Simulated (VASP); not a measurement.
# CS: screened Coulomb integrals of an active space by constrained RPA

CS, molecule in box, 2 atoms in the cell.

| Functional | Screened Coulomb integral, mean over all pairs of target states (eV) | Bare Coulomb integral, mean over all pairs (eV) |
|---|---|---|
| LDA | 7.74 | 11.70 |
| PBE | 7.77 | 11.71 |
| r2SCAN | 8.06 | 11.71 |
| PBE0 | 8.38 | 11.56 |
| HSE06 | 8.12 | 11.57 |

Limits: bands 6 and 7 have equal energies, and equal levels are mixed arbitrarily, so single integrals with them aren't fixed; the molecule sits in a small periodic box, whose images bear on all the integrals, and no larger one was tried.

## Input of the first row

INCAR.step1:
```
SYSTEM = CS
ENCUT = 420
PREC = Accurate
ISMEAR = -1
SIGMA = 0.02
LASPH = .TRUE.
EDIFF = 1E-7
GGA = CA
ALGO = Normal
NELM = 150
LWAVE = .TRUE.
LCHARG = .FALSE.
```

INCAR.step2, as INCAR.step1 but for:
```
- ALGO = Normal
- NELM = 150
+ ALGO = Exact
+ NELM = 1
+ NBANDS = 125
+ LOPTICS = .TRUE.
```

INCAR.step3:
```
SYSTEM = CS
ENCUT = 420
PREC = Accurate
ISMEAR = -1
SIGMA = 0.02
LASPH = .TRUE.
GGA = CA
ALGO = CRPA
NBANDS = 128
ENCUTGW = 90
PRECFOCK = Fast
LOCALIZED_BASIS = BLOCH
LWAVE = .FALSE.
LCHARG = .FALSE.
NCRPA_BANDS = 5 6 7
NTARGET_STATES = 5 6 7
```

KPOINTS:
```
k-points
0
Gamma
  1 1 1
```

POSCAR:
```
CS
1.0
    5.0000000000      0.0000000000      0.0000000000
    0.0000000000      5.0000000000      0.0000000000
    0.0000000000      0.0000000000      6.5300000000
C S
1 1
Direct
    0.5000000000      0.5000000000      0.3824700600
    0.5000000000      0.5000000000      0.6175299400
```

Commands (each step's output is kept before the next begins):
```
cat potpaw_LDA.64/C_GW/POTCAR potpaw_LDA.64/S_GW/POTCAR > POTCAR
cp INCAR.step1 INCAR
mpirun -np 4 vasp_std > vasp.out
cp INCAR.step2 INCAR
mpirun -np 4 vasp_std > vasp.out
cp INCAR.step3 INCAR
mpirun -np 4 vasp_std > vasp.out
```

Changes of the last row against the first:
```
(all steps)
- GGA = CA
+ GGA = PE
+ LHFCALC = True
+ HFSCREEN = 0.2
- cat potpaw_LDA.64/C_GW/POTCAR potpaw_LDA.64/S_GW/POTCAR > POTCAR
+ cat potpaw_PBE.64/C_GW/POTCAR potpaw_PBE.64/S_GW/POTCAR > POTCAR
```

VASP 6.6.1 took 26 s on 4 cores (Intel Xeon Platinum 8488C (Sapphire Rapids)), a shared host.
